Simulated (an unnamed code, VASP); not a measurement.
# Cross-check of GaN between VASP and the unnamed code, part 3 of 3

One calculation is typed for both programs; each brings its own data sets. How far apart do they land? The cell is taken from a series of runs on this material, whose earlier steps may have relaxed, scaled, displaced or heated it; both programs get it as it stands.

VASP 6.6.1 and the unnamed code.

So far: The starting structure; the unnamed code: zone-centre phonons, PBE, pair 1; VASP: zone-centre phonons, PBE, pair 1; Side by side; VASP: zone-centre phonons, PBE, pair 2.

## (6) the unnamed code: zone-centre phonons, PBE, pair 2

Level of this step: the unnamed code beside VASP: Kohn-Sham DFT, plane waves, PBE (unnamed code).

The same cell, functional and mesh now go to the unnamed code, which takes its cutoff from its data sets.

The cell is taken from a series of runs on this material, whose earlier steps may have relaxed, scaled, displaced or heated it; both programs get it as it stands.

input.yaml

```yaml
crystal:
  lattice:
    - [3.3406100359, 0.0, 0.0]
    - [-1.670305018, 2.8930531552, 0.0]
    - [0.0, 0.0, 23.8]
  atoms:
    - { symbol: Ga, position: [0.3333333333, 0.6666666667, 0.4201680672] }
    - { symbol: "N", position: [0.6666666667, 0.3333333333, 0.4201680672] }
  periodic: [true, true, false]
kpoints:
  mp_grid: { grid: [9, 9, 1] }
hamiltonian:
  xc: pbe
  pseudopotentials: { kind: paw, paw: { folder: soft_1 } }
scf:
  occupations: { method: fixed }
output:
  eigenvalues: true
phonons:
  method: dfpt
```

The run is started by

```
> dft run input.yaml --threads 4 --pin off --max-ram 16384MiB --backend cpu --events-out ev --progress --plain --runs-dir out
```

Numbers of over 12 decimals in the logs are rounded to 6 here.

The program printed:

```text
[...]
Crystal: 2 atoms, lattice volume = 230.017 Å³
Basis set: ecut = 420 eV, 4567 PW (Γ), exchange–correlation on 48×48×320 points (8 copies of the dense FFT grid, shifted against one another)
Bands: 13, of which v1, the nominal top of the filled ones, is band 9 counted from 1 (8 counted from 0)
Symmetry: 12 space group operations
[...]
k-point 24: bands = [... 5 lower, -17.0306, -10.2609, -8.1063, -5.9293, -0.4055, -0.0911, 2.1242, 2.6191]
  ° read free of the cell's end (the report's vacuum.weakly_bound_levels)
[...]
ASR residual: 9.429e-5 → 0.000e0 eV/Å²; symmetrization residual: 4.303e-6 eV/Å²
[...]
ASR residual per site (eV/Å²): 9.07e-5 9.43e-5
  Γ frequencies (cm⁻¹): 0.00 0.00 0.00 296.92 573.48 573.48
[...]
[key lines of the parts left out:]
SCF converged after 11 iterations
Free energy (F): -4167.058788 eV
Fermi energy:    -5.326041 eV
```

Run time: 5.1 s. Hardware: 4 threads of AMD EPYC 9R45 (Zen 5), shared host; peak memory 0.75 GiB.

## (7) Differences

Compared:

```csv
quantity,unnamed code,VASP,difference
optical mode 1 (cm⁻¹),296.9,294.6,+0.80 %
optical mode 2 to 3 (cm⁻¹),573.5,569.4,+0.72 %
```

Modes are paired by rising frequency, not by their patterns, so a pair may set unlike modes beside each other; they are those without the splitting of longitudinal modes. Where the cell holds vacuum, a pressure given here is an average over it and none of the material.

## (8) VASP: zone-centre phonons, PBE, pair 3

Second derivatives magnify differences that forces hide, and they need a tight electronic threshold.

INCAR

```
SYSTEM = GaN
PREC = Accurate
ENCUT = 600
EDIFF = 1E-08
NELM = 120
ISMEAR = 0
SIGMA = 0.01
LREAL = .FALSE.
ALGO = Normal
GGA = PE
NBANDS = 15
LORBIT = 11
LWAVE = .FALSE.
LCHARG = .FALSE.
ISIF = 2
IBRION = 8
LASPH = .TRUE.
GGA_COMPAT = .FALSE.
EFERMI = MIDGAP
NELMDL = -8
KPAR = 2
```

POSCAR

```
GaN
1.0
    3.3727312862      0.0000000000      0.0000000000
   -1.6863656431      2.9208709740      0.0000000000
    0.0000000000      0.0000000000     23.8000000000
Ga N
1 1
Direct
    0.3333333333      0.6666666667      0.4201680672
    0.6666666666      0.3333333334      0.4201680672
```

KPOINTS

```
Automatic mesh
0
Gamma
9 9 1
0 0 0
```

Potentials, in the order of the species: Ga_d and N (PBE family, release 64).

The run is started by

```
> mpirun -np 2 vasp_std
```

The program printed:

```text
[... set-up lines as in an earlier step ...]
 entering main loop
       N       E                     dE             d eps       ncg     rms          rms(c)
DAV:   1     0.114299975493E+03    0.11430E+03   -0.79569E+03   360   0.104E+03
DAV:   2     0.844227677808E+01   -0.10586E+03   -0.97680E+02   487   0.219E+02
DAV:   3    -0.129346574679E+02   -0.21377E+02   -0.20994E+02   448   0.893E+01
DAV:   4    -0.138077153904E+02   -0.87306E+00   -0.87187E+00   457   0.236E+01
[...]
DAV:  27    -0.112239586137E+02   -0.99583E-07   -0.24828E-09   320   0.383E-04    0.360E-05
DAV:  28    -0.112239586366E+02   -0.22837E-07   -0.55088E-10   327   0.198E-04    0.353E-05
DAV:  29    -0.112239586445E+02   -0.79067E-08   -0.21260E-10   306   0.159E-04
   1 F= -.11223959E+02 E0= -.11223959E+02  d E =0.000000E+00
 Linear response reoptimize wavefunctions to high precision
DAV:   1    -0.112239586453E+02   -0.86266E-09   -0.33996E-11   313   0.761E-05
DAV:   2    -0.112239586453E+02   -0.19099E-10    0.59705E-12   341   0.433E-05
 Linear response DOF=           4
 Linear response progress:
[...]
RMM:  12    -0.228716665028E+00   -0.10257E-07    0.13286E-07  2640   0.159E-04    0.183E-06
RMM:  13    -0.228716675838E+00   -0.10811E-07    0.15717E-07  2632   0.145E-04    0.115E-06
RMM:  14    -0.228716678973E+00   -0.31344E-08    0.82538E-08  2651   0.138E-04    0.525E-07
 first order change of Fermi-energy   0.26937E-03
 force on displaced ion       2 direction 1 : -12.524   0.003   0.000
 Linear response progress:
  Degree of freedom:   4/  4
       N       E                     dE             d eps       ncg     rms          rms(c)
RMM:   1    -0.254175922378E+00   -0.25418E+00    0.15726E-01   658   0.282E+00
RMM:   2    -0.255251052814E+00   -0.10751E-02   -0.73434E-03   613   0.662E-01    0.109E-01
RMM:   3    -0.256045405990E+00   -0.79435E-03   -0.11640E-03   718   0.218E-01    0.560E-02
RMM:   4    -0.257040299592E+00   -0.99489E-03   -0.56153E-04   728   0.122E-01    0.144E-02
[...]
RMM:  16    -0.256989009493E+00    0.57456E-07   -0.26871E-08   762   0.153E-04    0.237E-06
RMM:  17    -0.256989029379E+00   -0.19886E-07   -0.27610E-08   766   0.138E-04    0.683E-07
RMM:  18    -0.256989029418E+00   -0.38326E-10   -0.24789E-08   724   0.130E-04    0.418E-07
 first order change of Fermi-energy  -0.19326E-03
 force on displaced ion       2 direction 3 :  -0.000   0.000  -3.699
 Linear response finished
```

From OUTCAR (step 8):

```text
  Total       -4.4731090     -4.4731090     -0.0352955      0.0000000      0.0000000      0.0000000
  in kB      -30.5667305    -30.5667305     -0.2411901      0.0000000      0.0000000      0.0000000
  external PRESSURE =     -20.4582170 kB  Pullay stress =       0.0000000 kB

 POSITION                                       TOTAL-FORCE (eV/Angst)
 -----------------------------------------------------------------------------------
     -0.00000      1.94725     10.00000         0.000000      0.000000     -0.000000
      1.68637      0.97362     10.00000        -0.000000      0.000000      0.000000
 -----------------------------------------------------------------------------------
    total drift:                                0.000003     -0.000002     -0.000145

[... 1 part as in an earlier step ...]

[... 1 further part left out ...]
```

## (9) the unnamed code: zone-centre phonons, PBE, pair 3

The same cell, functional and mesh now go to the unnamed code, which takes its cutoff from its data sets.

The cell is taken from a series of runs on this material, whose earlier steps may have relaxed, scaled, displaced or heated it; both programs get it as it stands.

input.yaml, as its differences from that of step 6:

```diff
@@ -2,4 +2,4 @@
   lattice:
-    - [3.3406100359, 0.0, 0.0]
-    - [-1.670305018, 2.8930531552, 0.0]
+    - [3.3727312862, 0.0, 0.0]
+    - [-1.6863656431, 2.920870974, 0.0]
     - [0.0, 0.0, 23.8]
```

The run is started by

```
> dft run input.yaml --threads 4 --pin off --max-ram 16384MiB --backend cpu --events-out ev --progress --plain --runs-dir out
```

The program printed:

```text
[...]
Crystal: 2 atoms, lattice volume = 234.461 Å³
Basis set: ecut = 420 eV, 4603 PW (Γ), exchange–correlation on 48×48×320 points (8 copies of the dense FFT grid, shifted against one another)
Bands: 13, of which v1, the nominal top of the filled ones, is band 9 counted from 1 (8 counted from 0)
Symmetry: 12 space group operations
[...]
k-point 24: bands = [... 5 lower, -17.0780, -10.2567, -8.0805, -5.9123, -0.4925, -0.2747, 1.9868, 2.5608]
  ° read free of the cell's end (the report's vacuum.weakly_bound_levels)
[...]
ASR residual: 3.647e-4 → 0.000e0 eV/Å²; symmetrization residual: 5.120e-6 eV/Å²
[...]
ASR residual per site (eV/Å²): 3.57e-4 3.65e-4
  Γ frequencies (cm⁻¹): 0.00 0.00 0.00 296.26 544.13 544.13
[...]
[key lines of the parts left out:]
SCF converged after 11 iterations
Free energy (F): -4166.980516 eV
Fermi energy:    -5.331207 eV
```

Wall time 4.6 s (4 threads of AMD EPYC 9R45 (Zen 5), shared host); peak memory 0.76 GiB.

## (10) Side by side

The two programs side by side:

```csv
quantity,unnamed code,VASP,difference
optical mode 1 (cm⁻¹),296.3,293.8,+0.85 %
optical mode 2 to 3 (cm⁻¹),544.1,540.5,+0.66 %
```

Modes are paired by rising frequency, not by their patterns, so a pair may set unlike modes beside each other; they are those without the splitting of longitudinal modes. Where the cell holds vacuum, a pressure given here is an average over it and none of the material.

## (11) What came out

- r.m.s. difference of the optical zone-centre modes, each program's sorted by frequency (zone-centre phonons, PBE, pair 1): 4.0 cm⁻¹
- difference in optical mode 2 to 3 (zone-centre phonons, PBE, pair 1): +0.8 %
- r.m.s. difference of the optical zone-centre modes, each program's sorted by frequency (zone-centre phonons, PBE, pair 2): 3.6 cm⁻¹
- difference in optical mode 1 (zone-centre phonons, PBE, pair 2): +0.8 %
- r.m.s. difference of the optical zone-centre modes, each program's sorted by frequency (zone-centre phonons, PBE, pair 3): 3.3 cm⁻¹
- difference in optical mode 1 (zone-centre phonons, PBE, pair 3): +0.8 %

What this shows: The r.m.s. difference of the optical zone-centre modes, each program's sorted by frequency is 4.0 cm⁻¹ (zone-centre phonons, PBE, pair 1). Among the rows given in per cent, the largest difference of the zone-centre phonons, PBE, pair 1 pair is in optical mode 2 to 3, +0.8 %. Among the rows given in per cent, the largest difference of the zone-centre phonons, PBE, pair 2 pair is in optical mode 1, +0.8 %. Among the rows given in per cent, the largest difference of the zone-centre phonons, PBE, pair 3 pair is in optical mode 1, +0.8 %. How closely two codes agree says nothing of how well the functional describes the real material.

[Lines on the potential files, build, host, timing and source positions are cut from VASP's logs without a mark.]

[Logs are printed without paths, hosts, clocks, repeated set-up lines and the standing remarks that a program may print on its own settings, such as how far it seeks lower states.]

[Hosts, paths, dates, database ids (printed as entryN), source tags and the programs' standing remarks are cut or masked in the printed files.]

[VASP runs that did not converge can be left out without a line of their own.]
